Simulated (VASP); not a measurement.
A convergence study with VASP on NaI (rock salt): a few settings are varied, all else stays as given below, so the limit is that of these other settings. The cell's lengths are 1 % over those of the tabulated start and one atom is moved, so it is off equilibrium.

```
NaI
1.0
    0.00000     3.26735     3.26735
    3.26735     0.00000     3.26735
    3.26735     3.26735     0.00000
Na I
1 1
Direct
  0.00000   0.00000   0.00000
  0.49073   0.50927   0.50927
```

Calculation: PBE GGA, VASP's PBE PAW potentials (set 64) (plane waves; VASP 6.6.1). The last row used: 550 eV cut-off, 6×6×6 Γ-centred mesh, Gaussian smearing of 0.050 eV, potentials Na_pv I.

```csv
setting,E (eV/atom),pressure (GPa),electronic steps
"ALGO = Normal, EDIFF = 1E-2",-2.6919,0.42,7
"ALGO = Normal, EDIFF = 1E-3",-2.6930,-0.07,9
"ALGO = Normal, EDIFF = 1E-4",-2.6930,-0.09,9
"ALGO = Normal, EDIFF = 1E-5",-2.6930,0.00,11
"ALGO = Normal, EDIFF = 1E-6",-2.6930,0.01,11
"ALGO = Normal, EDIFF = 1E-7",-2.6930,-0.01,13
"ALGO = Normal, EDIFF = 1E-8",-2.6930,0.00,14
"ALGO = Normal, EDIFF = 1E-9",-2.6930,0.00,16
"ALGO = Fast, EDIFF = 1E-2",-2.6922,0.60,7
"ALGO = Fast, EDIFF = 1E-3",-2.6930,-0.08,9
"ALGO = Fast, EDIFF = 1E-4",-2.6930,0.01,10
"ALGO = Fast, EDIFF = 1E-5",-2.6930,-0.09,11
"ALGO = Fast, EDIFF = 1E-6",-2.6930,-0.23,15
"ALGO = Fast, EDIFF = 1E-7",-2.6930,-0.01,21
"ALGO = Fast, EDIFF = 1E-8",-2.6930,-0.01,21
"ALGO = Fast, EDIFF = 1E-9",-2.6930,0.00,28
"ALGO = All, EDIFF = 1E-3",-2.6929,-0.17,10
"ALGO = All, EDIFF = 1E-4",-2.6930,0.01,12
"ALGO = All, EDIFF = 1E-5",-2.6930,0.00,14
"ALGO = All, EDIFF = 1E-6",-2.6930,0.00,15
"ALGO = All, EDIFF = 1E-7",-2.6930,0.00,17
"ALGO = All, EDIFF = 1E-8",-2.6930,0.00,19
"ALGO = All, EDIFF = 1E-9",-2.6930,0.00,26
```

Left out are rungs that failed or repeat a setting and relaxations that didn't move; long series are thinned to 24 rows.

The compound is NaI in the rock salt structure. The cell was not relaxed at this level, it is distorted from the ideal structure.
